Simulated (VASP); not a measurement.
Here is a VASP 6.6.1 calculation.

File POSCAR:

```
TiPd3
1.0
    3.8934577371      0.0000000000      0.0000000000
    0.0000000000      3.8934577371      0.0000000000
    0.0000000000      0.0000000000      3.8934577371
Pd Ti
3 1
Direct
    0.0000000000      0.0000000000      0.0000000000
    0.0000000000      0.5000000000      0.5000000000
    0.5000000000      0.0000000000      0.5000000000
    0.5000000000      0.5000000000      0.0000000000
```

INCAR.step1

```
SYSTEM = TiPd3
ALGO = Normal
EDIFF = 1E-4
ENCUT = 520
GGA = PE
ISMEAR = 0
LASPH = .TRUE.
LCHARG = .FALSE.
LREAL = .FALSE.
LWAVE = .TRUE.
NBANDS = 29
NELM = 60
PREC = Accurate
SIGMA = 0.1
```

Contents of INCAR.step2:

```
SYSTEM = TiPd3
ALGO = Normal
EDIFF = 1E-6
ENCUT = 520
ISIF = 2
ISMEAR = 0
ISTART = 1
LASPH = .TRUE.
LCHARG = .FALSE.
LMIXTAU = .TRUE.
LREAL = .FALSE.
LWAVE = .FALSE.
METAGGA = R2SCAN
NBANDS = 29
NELM = 60
PREC = Accurate
SIGMA = 0.1
```

File KPOINTS:

```
k-points
0
G
  6 6 6
  0 0 0
```

Potentials or basis: VASP PAW PBE potentials, release 64 (Pd, Ti_sv).

Run with:

```console
$ cat potpaw_PBE.64/Pd/POTCAR potpaw_PBE.64/Ti_sv/POTCAR > POTCAR
$ cp INCAR.step1 INCAR
$ mpirun -np 1 vasp_std > vasp.out
$ cp INCAR.step2 INCAR
$ mpirun -np 1 vasp_std > vasp.out
```

(1) What does it give for the band gap on the k mesh?

(2) Predict the pressure.

Answers

(1) zero (band 21 reaches 11.97 eV, above the bottom of band 22 at 10.64 eV).

(2) 0.7 GPa.

Caveat: the PAW data sets were made with another functional, which shifts forces and pressure a little.

Time and hardware: the r2SCAN single point behind this (4 atoms in its input) took 1.9 min of wall time on one MPI rank of Intel Xeon Platinum 8488C (Sapphire Rapids). The host was shared, so the time is rough.
